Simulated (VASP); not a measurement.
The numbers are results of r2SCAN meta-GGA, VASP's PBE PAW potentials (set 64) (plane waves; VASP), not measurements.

VASP input:

File POSCAR:
```
TeMo
1.0
  4.3902995169   0.0000000000   0.0000000000
 -2.1951497584   3.8021110586   0.0000000000
  0.0000000000   0.0000000000   5.1451519170
Mo Te
2 2
Cart
  4.3902995169   0.0000000000   0.0000000000
  4.3902995169   0.0000000000   2.5725759585
 -0.0000021951   2.5347419731   1.2862879792
  2.1951519536   1.2673690855   3.8588639377
```

**INCAR**
```
SYSTEM = TeMo
PREC = Accurate; ENCUT = 400; LREAL = .False.
LASPH = .True.
EDIFF = 1E-6; NELM = 100; ALGO = Normal
LMAXMIX = 4; LMIXTAU = .True.
ISMEAR = 1; SIGMA = 0.1
METAGGA = R2SCAN
IBRION = 2; NSW = 60; ISIF = 3
EDIFFG = -0.02
LWAVE = .False.; LCHARG = .False.
```

### KPOINTS
```
Automatic mesh
0
Gamma
7 7 6
0 0 0
```

POTCAR, in this order: Mo_sv Te (PBE.64 set). Program: vasp_std.

What VASP printed:

OSZICAR:
```
       N       E                     dE             d eps       ncg     rms          rms(c)
DAV:   1     0.200258106337E+03    0.20026E+03   -0.19733E+04  1776   0.132E+03
DAV:   2    -0.104538964134E+03   -0.30480E+03   -0.30126E+03  1912   0.379E+02
DAV:   3    -0.115514429803E+03   -0.10975E+02   -0.10786E+02  1984   0.620E+01
DAV:   4    -0.115712046914E+03   -0.19762E+00   -0.19664E+00  1680   0.827E+00
DAV:   5    -0.115717461111E+03   -0.54142E-02   -0.54022E-02  2072   0.124E+00    0.212E+01
DAV:   6    -0.104896060409E+03    0.10821E+02   -0.47076E+00  1536   0.217E+01    0.675E+00
DAV:   7    -0.100388222111E+03    0.45078E+01   -0.25714E+00  1720   0.932E+00    0.244E+00
DAV:   8    -0.102302847205E+03   -0.19146E+01   -0.26910E+00  1632   0.919E+00    0.236E+00
DAV:   9    -0.102060258395E+03    0.24259E+00   -0.18336E-01  1848   0.334E+00    0.805E-01
DAV:  10    -0.102102262069E+03   -0.42004E-01   -0.65839E-02  1624   0.214E+00    0.647E-01
DAV:  11    -0.102135422286E+03   -0.33160E-01   -0.11056E-02  1928   0.716E-01    0.359E-01
DAV:  12    -0.102161952118E+03   -0.26530E-01   -0.18041E-02  1648   0.865E-01    0.830E-02
DAV:  13    -0.102165769382E+03   -0.38173E-02   -0.68503E-03  1696   0.657E-01    0.979E-02
DAV:  14    -0.102166506990E+03   -0.73761E-03   -0.34942E-04  1832   0.136E-01    0.776E-02
DAV:  15    -0.102166508880E+03   -0.18904E-05   -0.71401E-06  1736   0.133E-02    0.816E-02
DAV:  16    -0.102166750991E+03   -0.24211E-03   -0.10087E-03  1536   0.261E-01    0.951E-02
DAV:  17    -0.102165868846E+03    0.88215E-03   -0.79260E-04  1664   0.185E-01    0.998E-02
DAV:  18    -0.102166605654E+03   -0.73681E-03   -0.16181E-04  1656   0.776E-02    0.880E-02
DAV:  19    -0.102167003423E+03   -0.39777E-03   -0.30313E-04  1672   0.108E-01    0.847E-02
DAV:  20    -0.102167014228E+03   -0.10804E-04   -0.11799E-05  1616   0.230E-02    0.916E-02
DAV:  21    -0.102167018808E+03   -0.45804E-05   -0.86288E-07   896   0.724E-03    0.956E-02
DAV:  22    -0.102167020102E+03   -0.12938E-05   -0.56831E-07   840   0.393E-03    0.101E-01
DAV:  23    -0.102167020305E+03   -0.20299E-06   -0.13884E-07   792   0.199E-03
   1 F= -.10216702E+03 E0= -.10216579E+03  d E =-.102167E+03
       N       E                     dE             d eps       ncg     rms          rms(c)
DAV:   1    -0.102169735115E+03   -0.27150E-02   -0.82986E-02  1576   0.249E+00    0.380E-01
DAV:   2    -0.102166985049E+03    0.27501E-02   -0.13138E-02  1720   0.783E-01    0.115E-01
DAV:   3    -0.102166924600E+03    0.60449E-04   -0.51441E-04  1808   0.161E-01    0.682E-02
DAV:   4    -0.102166824973E+03    0.99627E-04   -0.40578E-04  1928   0.108E-01    0.292E-02
DAV:   5    -0.102166864967E+03   -0.39994E-04   -0.14456E-04  1816   0.811E-02    0.211E-02
DAV:   6    -0.102166865593E+03   -0.62553E-06   -0.65327E-05  1704   0.532E-02    0.928E-03
DAV:   7    -0.102166882413E+03   -0.16820E-04   -0.22684E-05  1696   0.339E-02    0.168E-03
DAV:   8    -0.102166884310E+03   -0.18967E-05   -0.13353E-06   896   0.849E-03    0.126E-03
DAV:   9    -0.102166883941E+03    0.36894E-06   -0.29636E-07   800   0.373E-03
   2 F= -.10216688E+03 E0= -.10216567E+03  d E =0.136364E-03
       N       E                     dE             d eps       ncg     rms          rms(c)
DAV:   1    -0.102168447800E+03   -0.15635E-02   -0.45977E-02  1576   0.185E+00    0.280E-01
DAV:   2    -0.102167058081E+03    0.13897E-02   -0.61406E-03  1696   0.550E-01    0.805E-02
DAV:   3    -0.102167040951E+03    0.17129E-04   -0.27500E-04  1840   0.122E-01    0.456E-02
DAV:   4    -0.102166977796E+03    0.63155E-04   -0.21512E-04  1928   0.790E-02    0.165E-02
DAV:   5    -0.102167005453E+03   -0.27657E-04   -0.83649E-05  1824   0.615E-02    0.131E-02
DAV:   6    -0.102167000696E+03    0.47570E-05   -0.30342E-05  1720   0.366E-02    0.605E-03
DAV:   7    -0.102167009136E+03   -0.84401E-05   -0.85871E-06  1664   0.220E-02    0.145E-03
DAV:   8    -0.102167008622E+03    0.51429E-06   -0.70830E-07   792   0.635E-03
   3 F= -.10216701E+03 E0= -.10216578E+03  d E =0.116827E-04
       N       E                     dE             d eps       ncg     rms          rms(c)
DAV:   1    -0.102167636798E+03   -0.62766E-03   -0.28690E-02  1544   0.143E+00    0.198E-01
DAV:   2    -0.102167088033E+03    0.54877E-03   -0.14284E-03  1640   0.279E-01    0.708E-02
DAV:   3    -0.102167016236E+03    0.71797E-04   -0.30797E-04  1856   0.137E-01    0.207E-02
DAV:   4    -0.102166999514E+03    0.16722E-04   -0.80407E-05  1920   0.549E-02    0.102E-02
DAV:   5    -0.102167003437E+03   -0.39228E-05   -0.32388E-05  1824   0.455E-02    0.658E-03
DAV:   6    -0.102167009784E+03   -0.63470E-05   -0.53739E-06  1672   0.194E-02    0.223E-03
DAV:   7    -0.102167008534E+03    0.12501E-05   -0.51416E-07   792   0.619E-03    0.706E-04
DAV:   8    -0.102167009477E+03   -0.94380E-06   -0.44541E-07   792   0.554E-03
   4 F= -.10216701E+03 E0= -.10216580E+03  d E =-.855392E-06
```

OUTCAR:
```
------------------------ aborting loop because EDIFF is reached ----------------------------------------
  FORCE on cell =-STRESS in cart. coord.  units (eV):
  Direction    XX          YY          ZZ          XY          YZ          ZX
  --------------------------------------------------------------------------------------
  Total        0.0002471      0.0002471     -0.0788708      0.0000000      0.0000000      0.0000000
  in kB        0.0046070      0.0046070     -1.4707202      0.0000000      0.0000000      0.0000000
  external PRESSURE =      -0.4871687 kB  Pullay stress =       0.0000000 kB
  volume of cell :       85.92
      direct lattice vectors                 reciprocal lattice vectors
     4.388072412 -0.000000000 -0.000000000     0.227890496  0.131572634  0.000000000
    -2.194036206  3.800182329 -0.000000000     0.000000000  0.263145269  0.000000000
    -0.000000000 -0.000000000  5.152503473     0.000000000  0.000000000  0.194080413
 POSITION                                       TOTAL-FORCE (eV/Angst)
 -----------------------------------------------------------------------------------
      4.38807     -0.00000     -0.00000        -0.000000      0.000000     -0.000000
      4.38807     -0.00000      2.57625        -0.000000     -0.000000     -0.000000
     -0.00000      2.53346      1.28813         0.000000      0.000000     -0.000000
      2.19404      1.26673      3.86438         0.000000     -0.000000      0.000000
 -----------------------------------------------------------------------------------
    total drift:                                0.000000      0.000000      0.000000
  FREE ENERGIE OF THE ION-ELECTRON SYSTEM (eV)
  ---------------------------------------------------
  free  energy   TOTEN  =      -102.1670094774 eV

  energy  without entropy=     -102.1633694909  energy(sigma->0) =     -102.16579615

 reached required accuracy - stopping structural energy minimisation
```
(Selected blocks of OUTCAR.)

CONTCAR:
```
TeMo
   1.00000000000000
     4.3880724115563012   -0.0000000000000293   -0.0000000000000000
    -2.1940362057282008    3.8001823285720993   -0.0000000000000000
    -0.0000000000000000   -0.0000000000000000    5.1525034727275463
  Mo              Te
     2     2
Direct
     1.0000000000000000    0.0000000000000000    0.0000000000000000
     1.0000000000000000    0.0000000000000000    0.5000000000000000
     0.3333330000000032    0.6666669999999968    0.2500000000000000
     0.6666669999999968    0.3333330000000032    0.7500000000000000
```

### OUTCAR
```
 val. band max:       10.2159365546   @ k =   0.4286   0.1429   0.3333

 cond. band min:      10.2521843042   @ k =   0.2857   0.1429   0.0000


 Fermi energy:        10.2173633901

 k-point     1 :       0.0000    0.0000    0.0000
  band No.  band energies     occupation
      1     -52.7466      2.00000
      2     -52.5082      2.00000
      3     -27.0148      2.00000
      4     -26.1188      2.00000
      5     -26.1188      2.00000
      6     -25.9063      2.00000
      7     -25.9063      2.00000
      8     -25.3453      2.00000
      9      -4.0889      2.00000
     10      -1.0273      2.00000
     11       3.7959      2.00000
     12       4.3727      2.00000
     13       4.3728      2.00000
     14       6.1192      2.00000
     15       7.3388      2.00000
     16       7.3388      2.00000
     17       8.4688      2.00000
     18       8.4689      2.00000
     19       9.4204      2.00000
     20       9.4204      2.00000
     21      10.4035     -0.02435
     22      12.1844     -0.00000
     23      12.5237      0.00000
     24      12.5237      0.00000

 k-point     2 :       0.1429   -0.0000    0.0000
  band No.  band energies     occupation
      1     -52.7465      2.00000
      2     -52.5081      2.00000
      3     -27.0141      2.00000
      4     -26.1235      2.00000
      5     -26.1199      2.00000
      6     -25.9086      2.00000
      7     -25.9067      2.00000
      8     -25.3454      2.00000
      9      -3.9018      2.00000
     10      -1.2389      2.00000
     11       4.0509      2.00000
     12       4.4840      2.00000
     13       4.7389      2.00000
     14       5.9396      2.00000
     15       6.6667      2.00000
     16       6.8697      2.00000
     17       8.4124      2.00000
     18       8.4221      2.00000
     19       8.8724      2.00000
     20       9.5588      2.00000
     21      11.4814     -0.00000
     22      12.4904      0.00000
     23      12.5203      0.00000
     24      12.5720      0.00000
...
```

Unless said otherwise, spin-orbit coupling is left out, though it shifts the bands of the heavy elements here.

The structure was generated: TeMo was put into the NiAs type (P6_3/mmc), which need not be its known phase. This run relaxes it. Symmetry was kept, so distortions that lower it aren't found. The start is the result of an earlier pass.
